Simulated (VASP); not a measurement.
Given:

```
BaIn4
1.0
   -2.57318     2.57318     6.17382
    2.57318    -2.57318     6.17382
    2.57318     2.57318    -6.17382
Ba In
1 4
Direct
  0.00000   0.00000   0.00000
  0.75000   0.25000   0.50000
  0.25000   0.75000   0.50000
  0.61779   0.61779   0.00000
  0.38221   0.38221   0.00000
```

Computed with PBEsol GGA, VASP's PBE PAW potentials (set 64) (plane waves; VASP). Settings: 300 eV cut-off, 5×5×5 Γ-centred mesh, Gaussian smearing of 0.27 eV, potentials Ba_sv In_d.

At this cut-off the stress carries a Pulay error, which pulls relaxed volumes low. Energy and stress use the plane-wave basis of the starting cell.

The ions, cell shape and volume are relaxed. What does this cell relax into?

```
BaIn4
1.0
   -2.46070     2.46070     6.01382
    2.46070    -2.46070     6.01382
    2.46070     2.46070    -6.01382
Ba In
1 4
Direct
  0.00000   0.00000   0.00000
  0.75000   0.25000   0.50000
  0.25000   0.75000   0.50000
  0.61654   0.61654   0.00000
  0.38346   0.38346   0.00000
```
Space group I4/mmm (139), at a tolerance of 0.03 Å.

How do energy and volume change from the first to the last step?

The energy (σ→0) changes by -47.1 meV/atom and the volume by -10.9 %, in 7 ionic steps.

```csv
step,E(σ→0) (eV),max force (eV/Å),pressure (GPa),volume (Å³)
1,-15.9126,0.066,-3.64,163.51
2,-16.1422,0.109,-0.19,146.53
3,-16.1426,0.118,0.00,145.90
4,-16.1449,0.075,0.00,145.82
5,-16.1478,0.041,-0.01,145.63
6,-16.1478,0.032,0.00,145.65
7,-16.1482,0.001,0.00,145.66
```

The structure comes from a computed database's BaIn4 entry (I4/mmm); how it stands against other phases isn't given here. Its cell was scaled before this run, so the starting volume isn't the database's, and the changes in energy and volume depend on that scaling. Symmetry was kept, so distortions that lower it aren't found. The k-mesh is coarse (spacing up to 0.36 per Å, 2π included), so the numbers may not be converged in it. The run is one of a series of settings (EDIFFG = -0.01, IBRION = 2, ISIF = 3, NSW = 50 against the base run), some of them coarse on purpose.
